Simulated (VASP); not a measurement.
Input of a VASP 6.6.1 run:

Contents of INCAR:

```
PREC     = Accurate       # precision mode
ENCUT    = 600            # plane-wave cutoff, eV
EDIFF    = 1E-7           # SCF threshold, eV
ISMEAR   = 0              # smearing method
SIGMA    = 0.1            # smearing width, eV
LREAL    = F              # projectors in reciprocal space
LASPH    = T              # aspherical terms in the spheres
NELM     = 80             # most SCF steps
ALGO     = Fast           # electronic algorithm
ISIF     = 3              # what is computed and relaxed
LWAVE    = F              # write WAVECAR
LCHARG   = F              # write CHGCAR
GGA      = PE             # functional
IBRION   = 2              # ionic algorithm
NSW      = 100            # ionic steps
EDIFFG   = -0.01          # ionic threshold
```

Contents of KPOINTS:

```
Automatic mesh
0
Gamma
  16 16 16
```

POSCAR

```
ReC3
1.0
    0.0000000000      2.5939759036      2.5939759036
    2.5939759036      0.0000000000      2.5939759036
    2.5939759036      2.5939759036      0.0000000000
Re C
1 3
Direct
    0.0000000000      0.0000000000      0.0000000000
    0.2500000000      0.2500000000      0.2500000000
    0.7500000000      0.7500000000      0.7500000000
    0.5000000000      0.5000000000      0.5000000000
```

Potentials or basis: VASP PAW PBE potentials, release 64 (Re, C).

Command:

```sh
$ cat potpaw_PBE.64/Re/POTCAR potpaw_PBE.64/C/POTCAR > POTCAR
$ mpirun -np 1 vasp_std > vasp.out
```

Question: Estimate the band gap on the k mesh.

Answer: None (metal or under the smearing width).

Final structure:
```
Re C
1.0
     0.00000    2.59398    2.59398
     2.59398    0.00000    2.59398
     2.59398    2.59398    0.00000
Re C
1 3
Cartesian
  0.0000 0.0000 0.0000
  1.2970 1.2970 1.2970
  3.8910 3.8910 3.8910
  2.5940 2.5940 2.5940
```

Caveat: the relaxation stopped at its first step, so nothing moved. Spin-orbit coupling is left out, which matters for the levels of Re.

Run time: the PBE cell relaxation behind this (4 atoms in its input) took 2.4 min on one MPI rank of Intel Xeon Platinum 8488C (Sapphire Rapids). The host was shared with other jobs.
